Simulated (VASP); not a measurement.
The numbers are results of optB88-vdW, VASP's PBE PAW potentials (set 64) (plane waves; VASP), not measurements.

The input files of a VASP run:

File POSCAR:
```
SrVO3
1
    3.8486953990     0.0000000000     0.0000000000
    0.0000000000     3.8486953990     0.0000000000
    0.0000000000     0.0000000000     3.8486953990
Sr V O
1 1 3
Direct
  0.0000000000   0.0000000000   0.0000000000
  0.5000000000   0.5000000000   0.5000000000
  0.5000000000   0.0000000000   0.5000000000
  0.0000000000   0.5000000000   0.5000000000
  0.5000000000   0.5000000000   0.0000000000
```

KPOINTS:
```
k-points along high-symmetry lines
15
Line-mode
Reciprocal
  0.000000   0.000000   0.000000 ! GAMMA
  0.000000   0.500000   0.000000 ! X

  0.000000   0.500000   0.000000 ! X
  0.500000   0.500000   0.000000 ! M

  0.500000   0.500000   0.000000 ! M
  0.000000   0.000000   0.000000 ! GAMMA

  0.000000   0.000000   0.000000 ! GAMMA
  0.500000   0.500000   0.500000 ! R

  0.500000   0.500000   0.500000 ! R
  0.000000   0.500000   0.000000 ! X

  0.500000   0.500000   0.500000 ! R
  0.500000   0.500000   0.000000 ! M
```

### INCAR
```
! general
SYSTEM   = SrVO3
PREC     = Accurate
ENCUT    = 520
LREAL    = .False.
LASPH    = .True.
ICHARG   = 11

! electronic loop
EDIFF    = 1E-7
NELM     = 100
ALGO     = Normal
LMAXMIX  = 4

! smearing
ISMEAR   = 0
SIGMA    = 0.05

! functional
GGA      = BO
LUSE_VDW = .True.
AGGAC    = 0.0
PARAM1   = 0.1833333333
PARAM2   = 0.22

! output
LWAVE    = .False.
LCHARG   = .False.
LORBIT   = 11
```

POTCAR, in this order: Sr_sv V_sv O (PBE.64 set). Program: vasp_std. Read from the step before: CHGCAR.

What VASP printed:

### OUTCAR
```
 ion  position               nearest neighbor table
   1  0.000  0.000  0.000-   3 2.72   4 2.72   5 2.72   3 2.72   4 2.72   4 2.72   5 2.72   4 2.72
                             3 2.72   5 2.72   3 2.72   5 2.72   2 3.33   2 3.33   2 3.33   2 3.33
   2  0.500  0.500  0.500-   3 1.92   4 1.92   5 1.92   5 1.92   3 1.92   4 1.92   1 3.33   1 3.33
                             1 3.33   1 3.33   1 3.33   1 3.33   1 3.33   1 3.33
   3  0.500  0.000  0.500-   2 1.92   2 1.92   1 2.72   1 2.72   1 2.72   1 2.72
   4  0.000  0.500  0.500-   2 1.92   2 1.92   1 2.72   1 2.72   1 2.72   1 2.72
   5  0.500  0.500  0.000-   2 1.92   2 1.92   1 2.72   1 2.72   1 2.72   1 2.72
  LATTYP: Found a simple cubic cell.
 ALAT       =     3.8486953990
 Subroutine PRICEL returns:
 Original cell was already a primitive cell.
 Subroutine GETGRP returns: Found 48 space group operations
The static configuration has the point symmetry O_h .
The dynamic configuration has the point symmetry O_h .
 Subroutine INISYM returns: Found 48 space group operations
   k-points           NKPTS =     90   k-points in BZ     NKDIM =     90   number of bands    NBANDS=     24
   number of dos      NEDOS =    301   number of ions     NIONS =      5
   total plane-waves  NPLWV =  27000
   dimension x,y,z NGX =    30 NGY =   30 NGZ =   30
   dimension x,y,z NGXF=    60 NGYF=   60 NGZF=   60
   ions per type =               1   1   3
   PREC   = accura    normal or accurate (medium, high low for compatibility)
   ISTART =      0    job   : 0-new  1-cont  2-samecut
   ICHARG =     11    charge: 1-file 2-atom 10-const
   ISPIN  =      1    spin polarized calculation?
   LNONCOLLINEAR =      F non collinear calculations
   LSORBIT =      F    spin-orbit coupling
   INIWAV =      1    electr: 0-lowe 1-rand  2-diag
   ENCUT  =  520.0 eV  38.22 Ry    6.18 a.u.   7.16  7.16  7.16*2*pi/ulx,y,z
   NELM   =    100;   NELMIN=  2; NELMDL= -5     # of ELM steps
   EDIFF  = 0.1E-06   stopping-criterion for ELM
   LREAL  =      F    real-space projection
   NLSPLINE    = F    spline interpolate recip. space projectors
   LMAXMIX     =    4 max onsite mixed and CHGCAR
   VOSKOWN=      0    Vosko Wilk Nusair interpolation
   EDIFFG = 0.1E-05   stopping-criterion for IOM
   NSW    =      0    number of steps for IOM
   NBLOCK =      1;   KBLOCK =      1    inner block; outer block
   IBRION =     -1    ionic relax: 0-MD 1-quasi-New 2-CG
   NFREE  =      0    steps in history (QN), initial steepest desc. (CG)
   ISIF   =      2    stress and relaxation
   ISYM   =      2    0-nonsym 1-usesym 2-fastsym
   TEIN   =    0.0    initial temperature
   TEBEG  =    0.0;   TEEND  =   0.0 temperature during run
   SMASS  =  -3.00    Nose mass-parameter (am)
   PSTRESS=    0.0 pullay stress
   NELECT =      41.0000    total number of electrons
   EFERMI =   0.00;   METHOD = LEGACY
   ISMEAR =     0;   SIGMA  =   0.05  broadening in eV -4-tet -1-fermi 0-gaus
   IALGO  =     38    algorithm
   LDIAG  =      T    sub-space diagonalisation (order eigenvalues)
   IMIX   =      4    mixing-type and parameters
     AMIX     =   0.40;   BMIX     =  1.00
     AMIX_MAG =   1.60;   BMIX_MAG =  1.00
     AMIN     =   0.10
   GGA     = BO    functional components
   VOSKOWN =     0    Vosko Wilk Nusair interpolation
   LHFCALC =     F    Hartree Fock is set to
   LHFONE  =     F    Hartree Fock one center treatment
   AEXX    =    0.0000 exact exchange contribution
   LUSE_VDW   =     T    switch on vdW DFT
   IVDW    =     0    specifies the selected vdW correction
   LEPSILON=     F    determine dielectric tensor
   LRPA    =     F    only Hartree local field effects (RPA)
  energy-cutoff  :      520.00
  volume of cell :       57.01
      direct lattice vectors                 reciprocal lattice vectors
     3.848695399  0.000000000  0.000000000     0.259828304  0.000000000  0.000000000
     0.000000000  3.848695399  0.000000000     0.000000000  0.259828304  0.000000000
     0.000000000  0.000000000  3.848695399     0.000000000  0.000000000  0.259828304
 k-point     1 :   0.0000 0.0000 0.0000  plane waves:    1551
 k-point     2 :   0.0000 0.0357 0.0000  plane waves:    1539
 k-point     3 :   0.0000 0.0714 0.0000  plane waves:    1543
 k-point     4 :   0.0000 0.1071 0.0000  plane waves:    1531
...
```

### OSZICAR
```
       N       E                     dE             d eps       ncg     rms          rms(c)
DAV:   1     0.423961650765E+03    0.42396E+03   -0.24710E+04  4320   0.180E+03
DAV:   2    -0.120266332371E+00   -0.42408E+03   -0.41945E+03  5072   0.481E+02
DAV:   3    -0.280856656208E+02   -0.27965E+02   -0.27097E+02  5344   0.120E+02
DAV:   4    -0.288936119780E+02   -0.80795E+00   -0.80777E+00  6520   0.189E+01
DAV:   5    -0.289086395709E+02   -0.15028E-01   -0.15027E-01  5416   0.194E+00
DAV:   6    -0.289090656541E+02   -0.42608E-03   -0.42608E-03  5912   0.247E-01
DAV:   7    -0.289090718886E+02   -0.62345E-05   -0.62346E-05  5704   0.275E-02
DAV:   8    -0.289090719595E+02   -0.70931E-07   -0.70531E-07  4584   0.333E-03
   1 F= -.28909072E+02 E0= -.28908070E+02  d E =-.200453E-02
```

**OUTCAR**
```
 val. band max:        5.3571801854   @ k =   0.0714   0.0714   0.0714

 cond. band min:       5.3806265901   @ k =   0.0000   0.1071   0.0000



 k-point     1 :       0.0000    0.0000    0.0000
  band No.  band energies     occupation
      1     -59.7134      2.00000
      2     -33.6494      2.00000
      3     -33.6494      2.00000
      4     -33.6494      2.00000
      5     -28.5673      2.00000
      6     -13.5941      2.00000
      7     -12.4144      2.00000
      8     -12.4144      2.00000
      9     -10.5476      2.00000
     10     -10.5476      2.00000
     11     -10.5476      2.00000
     12       0.8955      2.00000
     13       0.8955      2.00000
     14       0.8955      2.00000
     15       2.7998      2.00000
     16       2.7998      2.00000
     17       2.7998      2.00000
     18       3.6218      2.00000
     19       3.6218      2.00000
     20       3.6218      2.00000
     21       5.0857      2.00000
     22       5.0857      2.00000
     23       5.0857      2.00000
     24       7.2906      0.00000

 k-point     2 :       0.0000    0.0357    0.0000
  band No.  band energies     occupation
      1     -59.7133      2.00000
      2     -33.6498      2.00000
      3     -33.6494      2.00000
      4     -33.6494      2.00000
      5     -28.5669      2.00000
      6     -13.5939      2.00000
      7     -12.4178      2.00000
      8     -12.4138      2.00000
      9     -10.5469      2.00000
     10     -10.5469      2.00000
     11     -10.5373      2.00000
     12       0.8768      2.00000
     13       0.8947      2.00000
     14       0.8947      2.00000
     15       2.7782      2.00000
     16       2.7782      2.00000
     17       2.7872      2.00000
     18       3.5747      2.00000
     19       3.6074      2.00000
     20       3.6074      2.00000
     21       5.0871      2.00000
     22       5.1232      2.00000
     23       5.1232      2.00000
     24       7.2910      0.00000

...
```

The density is held fixed in this step, so its total energy and stress have no physical meaning.

The compound is SrVO3 in the cubic perovskite structure. It was relaxed first. The run is not spin-polarised, so no magnetic state was tried. The electron count is odd and the run is not spin-polarised, which forces a metal.
